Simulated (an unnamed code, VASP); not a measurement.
# Te2Mo (2H-MoTe2 3 layers, 2H (AA')): VASP beside the unnamed code, part 2 of 2

Aim: how closely do two programs agree when they are given the same cell, functional and k mesh? Of the first pair: The structure shown is the start of the unnamed-code relaxation below; VASP solves that cell, so the two are compared at the walk's first step.

VASP 6.6.1 and the unnamed code.

So far: The structure; the unnamed code: relaxation, PBE with D3(BJ); VASP: single point, PBE with D3(BJ), start cell, pair 1.

## 4. Differences

Known differences besides the potentials themselves: the unnamed code cuts the interaction across the vacuum, VASP repeats the sheet with a dipole correction (LDIPOL); the data sets hold 138 valence electrons in the unnamed code (on its default PAW (the set named soft_2) files) and 78 in VASP; the cutoff is 420 eV in the unnamed code and 400 eV in VASP. Total energies have different zeros and are not compared.

Forces (eV/Å; atoms numbered as in POSCAR):

```csv
atom,"unnamed code x, y, z","VASP x, y, z"
Te1,"0.000, 0.000, 1.078","0.000, 0.000, 1.068"
Te2,"0.000, 0.000, -0.995","0.000, 0.000, -0.984"
Te3,"0.000, 0.000, 1.019","0.000, 0.000, 1.008"
Te4,"0.000, 0.000, -1.019","0.000, 0.000, -1.008"
Te5,"0.000, 0.000, 0.995","0.000, 0.000, 0.984"
Te6,"0.000, 0.000, -1.078","0.000, 0.000, -1.068"
Mo7,"0.000, 0.000, -0.017","0.000, 0.000, -0.017"
Mo8,"0.000, 0.000, 0.000","0.000, 0.000, 0.000"
Mo9,"0.000, 0.000, 0.017","0.000, 0.000, 0.017"
```

The forces differ by 5.0 meV/Å r.m.s., which is 1.0 % of the r.m.s. force of 0.481 eV/Å (both taken over all components). Where the cell holds vacuum, a pressure given here is an average over it and none of the material.

## 5. The unnamed code: relaxation, PBE with D3(BJ)

This run makes the geometry at which the two programs are then compared.

The structure compared here is the end of the unnamed-code relaxation.

This is the run of step 2 again, met here at its other cell.

## 6. VASP: single point, PBE with D3(BJ), relaxed cell, pair 2

The same cell, functional, mesh and smearing now go to VASP, with its own data sets.

Contents of INCAR:

```
SYSTEM = Te2Mo
PREC = Accurate
ENCUT = 400
EDIFF = 1E-06
NELM = 120
ISMEAR = -1
SIGMA = 0.05
LREAL = .FALSE.
ALGO = Normal
GGA = PE
IVDW = 12
NBANDS = 48
LASPH = .TRUE.
LORBIT = 11
LWAVE = .FALSE.
LCHARG = .FALSE.
ISIF = 2
LDIPOL = .TRUE.
IDIPOL = 3
DIPOL = 0.5 0.5 0.5
LVHAR = .TRUE.
GGA_COMPAT = .FALSE.
EFERMI = MIDGAP
NELMDL = -8
KPAR = 2
```

Contents of POSCAR:

```
Te2Mo
1.0
    3.4990520848      0.0000000000      0.0000000000
   -1.7495260424      3.0302679946      0.0000000000
    0.0000000000      0.0000000000     66.8223078927
Te Mo
6 3
Direct
    0.3333333333      0.6666666667      0.3702926312
    0.3333333333      0.6666666667      0.4246981077
    0.0000000000      0.0000000000      0.4728171491
    0.0000000000      0.0000000000      0.5271828509
    0.3333333333      0.6666666667      0.5753018923
    0.3333333333      0.6666666667      0.6297073688
    0.0000000000      0.0000000000      0.3974801616
    0.3333333333      0.6666666667      0.5000000000
    0.0000000000      0.0000000000      0.6025198384
```

Contents of KPOINTS:

```
Automatic mesh
0
Gamma
12 12 1
0 0 0
```

The projector-augmented-wave data sets are Te and Mo_sv (PBE family, release 64).

On the command line:

```sh
$ mpirun -np 2 vasp_std
```

Numbers of over 12 decimals in the logs are rounded to 6 here.

The log of the run:

```text
[banner, memory and clock lines left out]
running    2 mpi-ranks, on    1 nodes
[...]
LDA part: xc-table for (Slater+PW92), standard interpolation
 [... a notice as in an earlier step ...]

 POSCAR, INCAR and KPOINTS ok, starting setup
[...]
entering main loop
       N       E                     dE             d eps       ncg     rms          rms(c)
DAV:   1     0.512542547332E+03    0.51254E+03   -0.33197E+04  2432   0.102E+03
DAV:   2    -0.899419251089E+01   -0.52154E+03   -0.50914E+03  2440   0.247E+02
DAV:   3    -0.538542224137E+02   -0.44860E+02   -0.44093E+02  2280   0.638E+01
DAV:   4    -0.557883595192E+02   -0.19341E+01   -0.19102E+01  2712   0.124E+01
[...]
DAV:  29    -0.539118691304E+02   -0.29834E-05   -0.43203E-08  1088   0.792E-04    0.169E-03
DAV:  30    -0.539118732522E+02   -0.41218E-05   -0.10668E-07  1168   0.117E-03    0.672E-04
DAV:  31    -0.539118738011E+02   -0.54894E-06   -0.45064E-09  1024   0.413E-04
   1 F= -.58417536E+02 E0= -.58417509E+02  d E =-.539997E-04
```

From OUTCAR (step 6):

```text
 Edisp (eV)   -4.50566

  Total      -0.29667    -0.29667    -0.19152     0.00000    -0.00000     0.00000
  in kB      -0.67086    -0.67086    -0.43309     0.00000    -0.00000     0.00000
  external pressure =       -0.59 kB  Pullay stress =        0.00 kB

 POSITION                                       TOTAL-FORCE (eV/Angst)
 -----------------------------------------------------------------------------------
     -0.00000      2.02018     24.74381        -0.000000     -0.000000     -0.013746
     -0.00000      2.02018     28.37931         0.000000     -0.000000      0.015083
      0.00000      0.00000     31.59473        -0.000000      0.000000     -0.014210
      0.00000      0.00000     35.22757        -0.000000      0.000000      0.014210
     -0.00000      2.02018     38.44300         0.000000     -0.000000     -0.015083
     -0.00000      2.02018     42.07850        -0.000000     -0.000000      0.013746
      0.00000      0.00000     26.56054        -0.000000      0.000000     -0.000099
     -0.00000      2.02018     33.41115         0.000000     -0.000000      0.000000
      0.00000      0.00000     40.26177         0.000000     -0.000000      0.000099
 -----------------------------------------------------------------------------------
    total drift:                                0.000001     -0.000000     -0.000000

  FREE ENERGIE OF THE ION-ELECTRON SYSTEM (eV)
  ---------------------------------------------------
  free  energy   TOTEN  =       -58.4175360941 eV

  energy  without entropy=      -58.4174820945  energy(sigma->0) =      -58.41750909

[... 1 part as in an earlier step ...]

[... 2 further parts left out ...]
[key lines of the parts left out:]
E-fermi :  -0.2124
```

## 7. Differences

What differs besides the data sets and the points named for the pairs above, as far as they apply: the data sets hold 138 valence electrons in the unnamed code (on its default PAW (the set named soft_2) files) and 78 in VASP. Total energies have different zeros and are not compared.

Compared:

```csv
quantity,unnamed code,VASP,difference
gap on the k mesh (eV),0.776,0.770,+0.006
```

The largest component of a force difference here is 16 meV/Å. A gap on the mesh is an upper bound, since the band edges may lie between its points. Where the cell holds vacuum, a pressure given here is an average over it and none of the material.

## 8. Results

```json
{"r.m.s. force difference (single point, PBE with D3(BJ), start cell, pair 1)": "1.0 % of the r.m.s. force", "difference in gap on the k mesh (single point, PBE with D3(BJ), relaxed cell, pair 2)": "0.0060 eV", "r.m.s. force difference (single point, PBE with D3(BJ), relaxed cell, pair 2)": "7.1 meV/Å"}
```

**Reading.** The r.m.s. force difference is 7.1 meV/Å (single point, PBE with D3(BJ), relaxed cell, pair 2), within the 12 meV/Å picked in this series as the mark of a large difference. The data sets hold unlike numbers of valence electrons (138 in the unnamed code and 78 in VASP), so part of the differences may come from the potentials. How closely two codes agree says nothing of how well the functional describes the real material.

[Lines on the potential files, build, host, timing and source positions are cut from VASP's logs without a mark.]

[Logs are printed without paths, hosts, clocks, repeated set-up lines and the standing remarks that a program may print on its own settings, such as how far it seeks lower states.]

[Hosts, paths, dates, database ids (printed as entryN), source tags and the programs' standing remarks are cut or masked in the printed files.]

[VASP runs that did not converge can be left out without a line of their own.]
